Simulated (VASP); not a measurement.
Data:

```
ZnO
1.0
    3.45680     0.00000     0.00000
   -1.72840     2.99367     0.00000
    0.00000     0.00000     4.61141
Zn O
2 2
Cartesian
  0.00000   1.99578   1.15285
  1.72840   0.99789   3.45856
  1.72840   0.99789   1.15285
  0.00000   1.99578   3.45856
```

Computed with PBE GGA, VASP's PBE PAW potentials (set 64) (plane waves; VASP 6.6.1). Run with 520 eV cut-off, 8×8×6 Γ-centred mesh, tetrahedra with Blöchl corrections, potentials Zn O.

The cores are frozen, which limits the accuracy of field gradients. In this relaxed cell the flat ZnO layers are close enough to be joined by Zn–O bonds, unlike the weakly bound layers of h-BN.

### Question
Give the principal components of the electric field gradient (V/Å²) and the asymmetry η at each nucleus.

### Answer

| atom | Vxx | Vyy | Vzz | η |
|---|---|---|---|---|
| Zn1 | -27.8 | -27.8 | 55.6 | 0.00 |
| Zn2 | -27.8 | -27.8 | 55.6 | 0.00 |
| O3 | 13.4 | 13.4 | -26.9 | 0.00 |
| O4 | 13.4 | 13.4 | -26.9 | 0.00 |

The structure was generated: ZnO was put into the layered h-BN type type (P6_3/mmc), which need not be its known phase. It was relaxed first, which changed the volume by -32 %.
